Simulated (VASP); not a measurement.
VASP runs on CrCl3 (space group R-3) share one base input (PBEsol GGA, plane waves, VASP's PBE PAW potentials (set 64)) and change the settings named in each case.

### POSCAR
```
CrCl3
6.9580790
  0.4348810929   0.2510787819   0.8647761832
 -0.4348810929   0.2510787819   0.8647761832
  0.0000000000  -0.5021574202   0.8647761832
Cr Cl
2 6
Cartesian
 -0.0000000000   0.0000000479   0.8651307414
  0.0000000000   0.0000000958   1.7291978082
  0.2803373989  -0.0170607413   1.0584860482
 -0.2803373989   0.0170608851   1.5358425014
 -0.1253936143   0.2513097851   1.0584860482
  0.1253936143  -0.2513096414   1.5358425014
 -0.1549437846  -0.2342488679   1.0584860482
  0.1549437846   0.2342490116   1.5358425014
```

### INCAR
```
SYSTEM = CrCl3
PREC = Accurate
ENCUT = 300
EDIFF = 1E-6
NELM = 100
ALGO = Normal
LREAL = .FALSE.
LASPH = .TRUE.
ISMEAR = -1
SIGMA = 0.05
GGA = PS
LMAXMIX = 4
LWAVE = .FALSE.
LCHARG = .FALSE.
ISIF = 2
ISPIN = 2
LORBIT = 11
```

### KPOINTS
```
Automatic mesh
0
Gamma
3 3 3
0 0 0
```

POTCAR, in this order: Cr_pv Cl (PBE.64 set). Program: vasp_std. The INCAR's line for the spin-polarised start is left out here.

| change | E(σ→0) (eV/atom) | pressure (GPa) | largest force (eV/Å) |
|---|---|---|---|
| base run | -5.1515 | -3.83 | 0.543 |
| GGA removed, POTCAR Cr_pv Cl (LDA.64 set) | -5.3379 | -6.22 | 0.755 |
| KPOINTS 2×2×2 Γ-centred mesh | -5.1480 | -3.77 | 0.531 |
| LDAU = .TRUE., LDAUJ = 0 0, LDAUL = 2 -1, LDAUTYPE = 2, LDAUU = 1.0 0 | -5.0053 | ? | ? |

**Question.** Fill in the missing entries.

**Answer.** 
- LDAU = .TRUE., LDAUJ = 0 0, LDAUL = 2 -1, LDAUTYPE = 2, LDAUU = 1.0 0, pressure (GPa): -3.22
- LDAU = .TRUE., LDAUJ = 0 0, LDAUL = 2 -1, LDAUTYPE = 2, LDAUU = 1.0 0, largest force (eV/Å): 0.443

Energies of different potentials or functionals have different zeros.  The run has a spin-polarised start. The base run ends with the two Cr moments parallel. Other spin orders were not tried in this run. At 300 eV the pressure can carry a Pulay error.

Left out are runs that ran out of time, are held back, or changed the cell or the kind of run, fixed moments of cells without a moment, rows past the twelfth, gaps on odd meshes, pressures of charged cells and columns that move by less than the noise.

The structure comes from a computed database's CrCl3 entry (R-3); how it stands against other phases isn't given here. The cell was not relaxed at this level, forces remain on its atoms, its lattice was scaled by up to 2.5 %.
